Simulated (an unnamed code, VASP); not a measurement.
# Cross-check of SiGe between VASP and the unnamed code

Aim: how closely do two programs agree when they are given the same cell, functional and k mesh? The cell is generated by rule, not measured, and may not be a known phase. The cell is taken from a series of runs on this material, whose earlier steps may have relaxed or scaled it; both programs get it as it stands.

Program: the unnamed code. Level of theory: plane waves, with VASP 6.6.1 beside it; single point at LDA. Results are calculated unless marked as measured.

The structure was built from a prototype and need not be the compound's stable phase.

## 1. The structure

The structure is trigonal, space group R-3m (No. 166). Conventional cell: a = 4.503 Å, b = 4.503 Å, c = 22.059 Å, α = 90.00°, β = 90.00°, γ = 120.00°. Ge has 8 Si at 2.69 to 3.05 Å and 3 Ge at 2.95 Å nearest. Nearest to Ge lie 8 Si at 2.52 to 2.84 Å. Nearest to Si lie 8 Ge at 2.52 to 3.05 Å and 3 Si at 2.95 Å. Nearest to Si lie 8 Ge at 2.54 to 2.69 Å. Si has 8 Ge at 2.84 to 2.97 Å and 6 Si at 2.95 Å nearest. Farther neighbours are not listed.

## 2. VASP: single point, LDA

With cell and atoms fixed, the geometry can't cause a difference; cores, projectors, grids and the points listed under the comparison can.

Lines of VASP's logs that name or quote its potential files are left out.

The input, INCAR:

```
SYSTEM = SiGe
PREC = Accurate
ENCUT = 500
EDIFF = 1E-06
NELM = 120
ISMEAR = 1
SIGMA = 0.15
LREAL = .FALSE.
ALGO = Normal
GGA = PW92
NBANDS = 44
LORBIT = 11
LWAVE = .FALSE.
LCHARG = .FALSE.
ISIF = 2
LASPH = .TRUE.
GGA_COMPAT = .FALSE.
KPAR = 2
```

The input, POSCAR:

```
SiGe
1.0
   -3.1839675854      0.0000000000      3.1839675854
   -3.1839675854      3.1839675854      0.0000000000
   -6.3679351708     -3.1839675854     -3.1839675854
Ge Si
4 4
Direct
    0.2598644161      0.2598644161      0.2204067515
    0.9901355839      0.9901355839      0.0295932483
    0.7401355839      0.7401355839      0.7795932483
    0.5098644161      0.5098644161      0.4704067515
    0.8546003246      0.8546003246      0.4361990262
    0.6250000000      0.6250000000      0.1249999999
    0.3953996754      0.3953996754      0.8138009736
    0.1250000000      0.1250000000      0.6249999999
```

The input, KPOINTS:

```
Automatic mesh
0
Gamma
9 9 8
0 0 0
```

The projector-augmented-wave data sets are Ge_d and Si (LDA family, release 64).

Started as:

```
$ mpirun -np 2 vasp_std
```

Numbers of over 12 decimals in the logs are rounded to 6 here.

What it wrote:

```text
[banner, memory and clock lines left out]
running    2 mpi-ranks, on    1 nodes
 distrk:  each k-point on    1 cores,    2 groups
 distr:  one band on    1 cores,    1 groups

 POSCAR found type information on POSCAR GeSi
 POSCAR found :  2 types and       8 ions
|                                                                             |
|               ----> ADVICE to this user running VASP <----                  |
|                                                                             |
|     You enforced a specific xc type in the INCAR file but a different       |
|     [... a line on the potential file left out ...]
|     I HOPE YOU KNOW WHAT YOU ARE DOING!                                     |
|                                                                             |

 LDA part: xc-table for (Slater(with rela. corr.)+PW92), standard interpolation
|                                                                             |
|           W    W    AA    RRRRR   N    N  II  N    N   GGGG   !!!           |
|           W    W   A  A   R    R  NN   N  II  NN   N  G    G  !!!           |
|           W    W  A    A  R    R  N N  N  II  N N  N  G       !!!           |
|           W WW W  AAAAAA  RRRRR   N  N N  II  N  N N  G  GGG   !            |
|           WW  WW  A    A  R   R   N   NN  II  N   NN  G    G                |
|           W    W  A    A  R    R  N    N  II  N    N   GGGG   !!!           |
|                                                                             |
|     Your reciprocal lattice and k-lattice belong to different lattice       |
|     classes:                                                                |
|                                                                             |
|        The reciprocal lattice is rhombohedral (trigonal),                   |
|        whereas your k-lattice is base-centered monoclinic.                  |
|                                                                             |
|     Results are often still useful ...                                      |
|                                                                             |

 POSCAR, INCAR and KPOINTS ok, starting setup
 FFT: planning ... GRIDC
 FFT: planning ... GRID_SOFT
 FFT: planning ... GRID
 WAVECAR not read
 entering main loop
       N       E                     dE             d eps       ncg     rms          rms(c)
DAV:   1     0.700058700407E+03    0.70006E+03   -0.31572E+04 19260   0.376E+03
DAV:   2     0.883426113763E+02   -0.61172E+03   -0.59534E+03 16280   0.897E+02
DAV:   3    -0.328486110127E+02   -0.12119E+03   -0.11809E+03 17904   0.215E+02
DAV:   4    -0.413406746948E+02   -0.84921E+01   -0.82573E+01 20032   0.612E+01
DAV:   5    -0.415690854055E+02   -0.22841E+00   -0.22676E+00 18892   0.104E+01    0.603E+00
DAV:   6    -0.413471196579E+02    0.22197E+00   -0.46691E-01 22192   0.512E+00    0.333E+00
DAV:   7    -0.412996974989E+02    0.47422E-01   -0.24532E-01 19384   0.292E+00    0.816E-01
DAV:   8    -0.412936776177E+02    0.60199E-02   -0.32373E-02 19168   0.114E+00    0.271E-01
DAV:   9    -0.412925767744E+02    0.11008E-02   -0.60605E-03 20340   0.614E-01    0.153E-01
DAV:  10    -0.412925697830E+02    0.69914E-05   -0.82385E-04 19304   0.223E-01    0.853E-02
DAV:  11    -0.412925625858E+02    0.71972E-05   -0.12083E-04 23828   0.819E-02    0.168E-02
DAV:  12    -0.412925606612E+02    0.19246E-05   -0.18619E-05 20684   0.520E-02    0.882E-03
DAV:  13    -0.412925605446E+02    0.11653E-06   -0.26499E-06 12592   0.109E-02
   1 F= -.41292561E+02 E0= -.41292792E+02  d E =0.694675E-03
```

From OUTCAR (step 2):

```text
ion  position               nearest neighbor table
   1  0.260  0.260  0.220-   6 2.69   6 2.69   6 2.69   8 2.97   7 2.99
   2  0.990  0.990  0.030-   6 2.69   6 2.69   6 2.69   8 2.97   5 2.99
   3  0.740  0.740  0.780-   5 2.52   6 2.54   7 2.61   7 2.61   7 2.61   8 2.84   8 2.84   8 2.84

  LATTYP: Found a trigonal (rhomboedric) cell.
 ALAT       =     7.7990959418
 COS(alpha) =     0.8333333333

 Subroutine GETGRP returns: Found 12 space group operations
 (whereof  6 operations were pure point group operations)

The static configuration has the point symmetry C_3v.
 The point group associated with its full space group is D_3d.

 Found    185 irreducible k-points:

   k-points           NKPTS =    185   k-points in BZ     NKDIM =    185   number of bands    NBANDS=     44

   dimension x,y,z NGX =    36 NGY =   36 NGZ =   60
   dimension x,y,z NGXF=    72 NGYF=   72 NGZF=  120

   ENCUT  =  500.0 eV  36.75 Ry    6.06 a.u.   8.21  8.21 14.22*2*pi/ulx,y,z

   NELECT =      72.0000    total number of electrons

 k-points in reciprocal lattice and weights: Automatic mesh
   0.00000000  0.00000000  0.00000000       0.002
   0.11111111  0.00000000  0.00000000       0.006
   0.22222222  0.00000000  0.00000000       0.006
   0.33333333  0.00000000  0.00000000       0.006
   0.44444444  0.00000000  0.00000000       0.006
   0.11111111  0.11111111  0.00000000       0.003
   0.22222222  0.11111111  0.00000000       0.006
   0.33333333  0.11111111  0.00000000       0.006
   0.44444444  0.11111111  0.00000000       0.006
[...]
0.44444444  0.44444444  0.50000000       0.003
  -0.44444444  0.44444444  0.50000000       0.003

 average (electrostatic) potential at core
       1 -71.7788       2 -71.7788       3 -71.6126       4 -71.6126       5 -82.9498
       6 -82.9898       7 -82.9498       8 -83.2356

 E-fermi :   8.3395

 k-point     1 :       0.0000    0.0000    0.0000
  band No.  band energies     occupation
    ...
     37       6.3277      2.00000
     38       7.7806      2.00000
     39       7.9008      2.00028
     40       7.9334      2.00087
     41       7.9334      2.00087
     42      10.2753     -0.00000
     43      10.8641     -0.00000
     44      10.9525     -0.00000

 k-point     2 :       0.1111    0.0000    0.0000
  band No.  band energies     occupation
    ...
     36       7.1127      2.00000
     37       7.2338      2.00000
     38       7.6270      2.00000
     39       7.8267      2.00001
     40       7.8314      2.00002
     41       8.9648     -0.00000
     42       9.5943     -0.00000
     43      10.2802     -0.00000
     44      11.1018     -0.00000

 k-point     3 :       0.2222    0.0000    0.0000
  band No.  band energies     occupation
    ...
     33       6.9059      2.00000
     34       7.3264      2.00000
     35       7.4829      2.00000
     36       7.5945      2.00000
     37       7.8561      2.00005
     38       8.4495      0.05785
     39       8.5687     -0.05275
     40       8.9582     -0.00000
     41       9.3522     -0.00000
     42       9.9332     -0.00000
    ...

  Total        0.8445525      0.8445525      0.8445525     -0.1807467     -0.1807467     -0.1807467
  in kB       10.4802427     10.4802427     10.4802427     -2.2429271     -2.2429271     -2.2429271
  external PRESSURE =      10.4802427 kB  Pullay stress =       0.0000000 kB

  energy-cutoff  :      500.00
  volume of cell :      129.11
      direct lattice vectors                 reciprocal lattice vectors
    -3.183967585  0.000000000  3.183967585    -0.078518387 -0.078518387  0.235555162
    -3.183967585  3.183967585  0.000000000    -0.078518387  0.235555162 -0.078518387
    -6.367935171 -3.183967585 -3.183967585    -0.078518387 -0.078518387 -0.078518387

 POSITION                                       TOTAL-FORCE (eV/Angst)
 -----------------------------------------------------------------------------------
     -3.05834      0.12563      0.12563         0.193212      0.193212      0.193212
     -6.49357      3.05834      3.05834        -0.193212     -0.193212     -0.193212
     -9.67753     -0.12563     -0.12563        -0.042321     -0.042321     -0.042321
     -6.24230      0.12563      0.12563         0.042321      0.042321      0.042321
     -8.21973      1.33218      1.33218         0.079132      0.079132      0.079132
     -4.77595      1.59198      1.59198         0.000000      0.000000     -0.000000
     -7.70011     -1.33218     -1.33218        -0.079132     -0.079132     -0.079132
     -4.77595     -1.59198     -1.59198         0.000000      0.000000     -0.000000
 -----------------------------------------------------------------------------------
    total drift:                               -0.000001      0.000000      0.000000

  FREE ENERGIE OF THE ION-ELECTRON SYSTEM (eV)
  ---------------------------------------------------
  free  energy   TOTEN  =       -41.2925605446 eV

  energy  without entropy=      -41.2932552201  energy(sigma->0) =      -41.29279210

 total charge
# of ion       s       p       d       tot
------------------------------------------
    1        1.268   0.952  10.044  12.264
    2        1.268   0.952  10.044  12.264
    3        1.205   1.145  10.074  12.423
    4        1.205   1.145  10.074  12.423
    5        0.856   0.732   0.000   1.588
    6        0.840   0.761   0.000   1.601
    7        0.856   0.732   0.000   1.588
    8        0.903   0.636   0.000   1.540
--------------------------------------------------
tot          8.400   7.056  40.236  55.692

[... 3 further parts left out ...]
```

The run ends at a pressure of 1.05 GPa, with forces up to 0.33 eV/Å.

## 3. The unnamed code: single point, LDA

The unnamed code runs on its default PAW (the set named soft_2) files.

The same cell, functional (in two slightly different forms), mesh and smearing now go to the unnamed code, which takes its cutoff from its data sets.

The input, input.yaml:

```yaml
crystal:
  lattice:
    - [-3.1839675854, 0.0, 3.1839675854]
    - [-3.1839675854, 3.1839675854, 0.0]
    - [-6.3679351708, -3.1839675854, -3.1839675854]
  atoms:
    - { symbol: Ge, position: [0.2598644161, 0.2598644161, 0.2204067516] }
    - { symbol: Ge, position: [-0.0098644161, -0.0098644161, 0.0295932484] }
    - { symbol: Ge, position: [0.7401355839, 0.7401355839, 0.7795932484] }
    - { symbol: Ge, position: [0.5098644161, 0.5098644161, 0.4704067516] }
    - { symbol: Si, position: [0.8546003246, 0.8546003246, 0.4361990263] }
    - { symbol: Si, position: [0.625, 0.625, 0.125] }
    - { symbol: Si, position: [0.3953996754, 0.3953996754, 0.8138009737] }
    - { symbol: Si, position: [0.125, 0.125, 0.625] }
kpoints:
  mp_grid: { grid: [9, 9, 8] }
hamiltonian:
  xc: lda
scf:
  occupations: { method: methfessel_paxton, width: 0.15 }
output:
  forces: true
  stress: true
  eigenvalues: true
```

Started as:

```
$ dft run input.yaml --threads 4 --pin off --max-ram 7168MiB --backend cpu --events-out ev --progress --plain --runs-dir out
```

What it wrote:

```text
Warning: crystal.symmetry: narrowed to the stabiliser of the k-point mesh — unitary ops 12 → 4; excluded 8 operations that carry a point of the 9×9×8 mesh (shift [0, 0, 0]) off the mesh (the run samples exactly the mesh kpoints.mp_grid names, as under crystal.symmetry.detect: false, and its converged state has the mesh's symmetry, not the crystal's; ε∞, the Born charges and the force constants of a linear response (`dielectric:` by the response, `phonons.method: dfpt`) are averaged over those of the crystal's operations that the state keeps within a tolerance, where `mesh_tensors`, `unaveraged_element` or `gamma_mean_max_change_ev_ang2` stands beside them; [rest of the remark cut]
Engine: dft, aarch64-unknown-linux-gnu
Pseudopotentials: kind: paw
Pseudopotential: Ge, paw, valence charge 14, recommended cutoff 420 eV (normal), Ge.paw
Pseudopotential: Si, paw, valence charge 4, recommended cutoff 420 eV (normal), Si.paw
Functional definition: SPW92
  exchange = slater_x
  correlation = pw_c
Crystal: 8 atoms, lattice volume = 129.112 Å³
Basis set: ecut = 420 eV, 2503 PW (Γ)
Bands: 44, of which v1, the nominal top of the filled ones, is band 36 counted from 1 (35 counted from 0)
Symmetry: 4 space group operations
k-points: 185 of 648
Non-local potential: Ge, projectors of the file, l = 0: 2, l = 1: 2, l = 2: 3, l = 3: 1
Non-local potential: Si, projectors of the file, l = 0: 2, l = 1: 2, l = 2: 2
PAW form: soft (Blöchl's): semilocal exchange-correlation on the pseudo side does not see the compensation charge
PAW frozen core: Ge, regenerated for the run's functional, and the local potential with it (the file was generated under x = pbe(κ = 0.804, μ = 0.219515), c = pbe(β = 0.066725))
PAW frozen core: Si, regenerated for the run's functional, and the local potential with it (the file was generated under x = pbe(κ = 0.804, μ = 0.219515), c = pbe(β = 0.066725))
PAW one-centre angular grid: Ge, 590 points (default); XC on 64 Gauss nodes
PAW one-centre angular grid: Si, 110 points (default); XC on 64 Gauss nodes
Initial density: superposition of atomic densities (neutral atoms: chi_scale 0, normalization atom), corrected by the library's trained network
Initial wavefunctions: pseudopotential atomic-orbital guess
Functional: x = slater, c = lda
SCF iter   1: F=—  HF=-19294.207000 eV  |F-HF|=—  |Δ(HF+E_count)|=         —  Δρ=5.21e-3  dr2=3.28e-2  ethr=1.77e-3  ⟨swp⟩=6.6  Hψ=31744  notcnv=0
preconditioner: auto → Kerker (q_TF=auto, 2.475 Å⁻¹)  [metal: Δε(μ)=0.019 eV  Ē_g=18.508 eV  σ=0.150 eV  W_gap=0.11  n_scr=28 (ndim 8)  ℏωp=27.7 eV  f_vac=0.000  D(μ)=2.59/eV (n_scr^D=16)]
SCF iter   2: F=—  HF=-19294.195872 eV  |F-HF|=—  |Δ(HF+E_count)|=   1.11e-2  S|Δr|=    0.00e0  Δρ=3.24e-3  dr2=1.29e-2  ethr=4.56e-5  ⟨swp⟩=1.0  Hψ=9620  notcnv=0
SCF iter   3: F=—  HF=-19294.191429 eV  |F-HF|=—  |Δ(HF+E_count)|=   4.44e-3  S|Δr|=    0.00e0  Δρ=9.68e-4  dr2=6.26e-4  ethr=1.79e-5  ⟨swp⟩=2.0  Hψ=14480  notcnv=0
SCF iter   4: F=—  HF=-19294.190836 eV  |F-HF|=—  |Δ(HF+E_count)|=   5.93e-4  S|Δr|=    0.00e0  Δρ=4.28e-4  dr2=1.53e-4  ethr=8.69e-7  ⟨swp⟩=2.0  Hψ=11553  notcnv=0
SCF iter   5: F=—  HF=-19294.190762 eV  |F-HF|=—  |Δ(HF+E_count)|=   7.41e-5  S|Δr|=    0.00e0  Δρ=1.50e-4  dr2=1.74e-5  ethr=2.13e-7  ⟨swp⟩=2.3  Hψ=12643  notcnv=0
SCF iter   6: F=—  HF=-19294.190751 eV  |F-HF|=—  |Δ(HF+E_count)|=   1.12e-5  S|Δr|=    0.00e0  Δρ=9.22e-6  dr2=1.09e-7  ethr=2.42e-8  ⟨swp⟩=2.0  Hψ=14448  notcnv=0
SCF iter   7: F=-19294.190751 eV  HF=-19294.190751 eV  |F-HF|=7.76e-8  |Δ(HF+E_count)|=   2.99e-8  S|Δr|=    0.00e0  Δρ=4.39e-6  dr2=1.88e-8  ethr=1.39e-10  ⟨swp⟩=8.2  Hψ=35062  notcnv=0
SCF 1 converged in 7 iterations: F = -19294.190751 eV  dr2 = 1.88e-8
  greatest PAW one-centre occupation: 0.998 electrons in one spin orbital (limit 2), on the Ge atom at site 1 (counted from 0), in its partial waves of l = 2
SCF converged after 7 iterations
Stability not checked: this state was not tested for a lower state beside it, because cold or Methfessel-Paxton smearing, or corrected tetrahedra, fill the levels in a way that the test cannot read (fill_not_monotonic; see scf.lower_state_search)
Free energy (F): -19294.190751 eV
Harris-Foulkes:  -19294.190751 eV  (|F-HF|=7.76e-8)
Internal energy: -19294.191398 eV  (E = F + TS)
E sigma→0 (E₀):  -19294.190913 eV
Entropy (-TS):   0.000648 eV (0.081 meV/atom)
Fermi energy:    10.992589 eV
--- Per-component energies (eV) ---
  E_band       = -369.939961
  E_kinetic    = 611.570699
  E_local      = -9468.940489  (includes V_loc(G=0)·N_el)
  E_nonlocal   = 1785.042061
  E_hartree    = 4208.583634
  E_xc         = -526.446328
  E_vxc        = -456.770115  (∫ρ·V_xc dr)
  E_paw        = -9696.896614  (= ΣΔE_a)
  E_vpaw       = -1258.010733  (= ΣTr[D̂ρ^β])
  E_aug_tail   = 0.001066  (compensation charges beyond the density's cutoff)
  E_ewald      = -6215.076055
  E_core_change = 7.970628  (= ΣΔE_core)
  E_smearing   = 0.000648  (= −TS)
  E_closure    = -0.000000  (closes the sum)
  Σ components = -19294.190751   (vs F -19294.190751, Δ=0.00e0)
--- Forces (eV/Å), atoms counted from 1 ---
  atom   1  Ge     0.19050167     0.19313051     0.19313051
  atom   2  Ge    -0.19050167    -0.19313051    -0.19313051
  atom   3  Ge    -0.04348148    -0.04059045    -0.04059045
  atom   4  Ge     0.04348148     0.04059045     0.04059045
  atom   5  Si     0.07224903     0.08378644     0.08378644
  atom   6  Si     0.00000000    -0.00000000     0.00000000
  atom   7  Si    -0.07224903    -0.08378644    -0.08378644
  atom   8  Si     0.00000000     0.00000000    -0.00000000
  max |Σ_I F_I| component: 1.39e-17 eV/Å
--- Stress (GPa, compression-positive) ---
        0.800848      -0.251365      -0.251365
       -0.251365       1.208835      -0.159004
       -0.251365      -0.159004       1.208835
  P = ⅓ Tr σ = 1.0728 GPa (10.728 kbar)
--- Band table (eV; the first three rows and the last of 185) ---
  k-point 0: bands = [... 32 lower, 8.6285, 8.6285, 8.7783, 8.7791, 8.9842, 10.4087, 10.5554, 10.5893, ... 4 higher]
  k-point 1: bands = [... 32 lower, 8.3788, 8.3792, 9.1245, 9.1249, 9.5059, 9.9992, 10.4325, 10.4328, ... 4 higher]
  k-point 2: bands = [... 32 lower, 8.3329, 8.3329, 8.9081, 9.5711, 9.5715, 10.0666, 10.0669, 11.1478, ... 4 higher]
  k-point 184: bands = [... 32 lower, 9.0404, 9.4809, 11.4823, 11.9116, 11.9678, 12.6208, 12.6336, 12.7196, ... 4 higher]
```

Elapsed: 16 s, on 4 threads of Arm Neoverse V2, shared host.

The column dr2 measures how far the density is from self-consistency, as an energy; F and HF (Harris–Foulkes) agree once it is small.

The run ends at a pressure of 1.07 GPa, with forces up to 0.33 eV/Å.

## 4. Differences

Known differences besides the PAW data sets themselves: the cutoff is 420 eV in the unnamed code and 500 eV in VASP; the unnamed code makes its cores anew for this functional, VASP keeps those of its LDA data sets. Total energies have different zeros and are not compared.

The two programs side by side:

| quantity | unnamed code | VASP | difference |
| --- | --- | --- | --- |
| pressure (GPa) | 1.07 | 1.05 | +0.02 |

Forces (eV/Å; atoms numbered as in POSCAR):

| atom | unnamed code x, y, z | VASP x, y, z |
| --- | --- | --- |
| Ge1 | 0.191, 0.193, 0.193 | 0.193, 0.193, 0.193 |
| Ge2 | -0.191, -0.193, -0.193 | -0.193, -0.193, -0.193 |
| Ge3 | -0.043, -0.041, -0.041 | -0.042, -0.042, -0.042 |
| Ge4 | 0.043, 0.041, 0.041 | 0.042, 0.042, 0.042 |
| Si5 | 0.072, 0.084, 0.084 | 0.079, 0.079, 0.079 |
| Si6 | 0.000, 0.000, 0.000 | 0.000, 0.000, 0.000 |
| Si7 | -0.072, -0.084, -0.084 | -0.079, -0.079, -0.079 |
| Si8 | 0.000, 0.000, 0.000 | 0.000, 0.000, 0.000 |

The forces differ by 3.0 meV/Å r.m.s., which is 2.8 % of the r.m.s. force of 0.11 eV/Å (both taken over all components).

(Continued in part 2 of 2.)

[Lines on the potential files, build, host, timing and source positions are cut from VASP's logs without a mark.]

[Logs are printed without paths, hosts, clocks, repeated set-up lines and the standing remarks that a program may print on its own settings, such as how far it seeks lower states.]

[Hosts, paths, dates, database ids (printed as entryN), source tags and the programs' standing remarks are cut or masked in the printed files.]
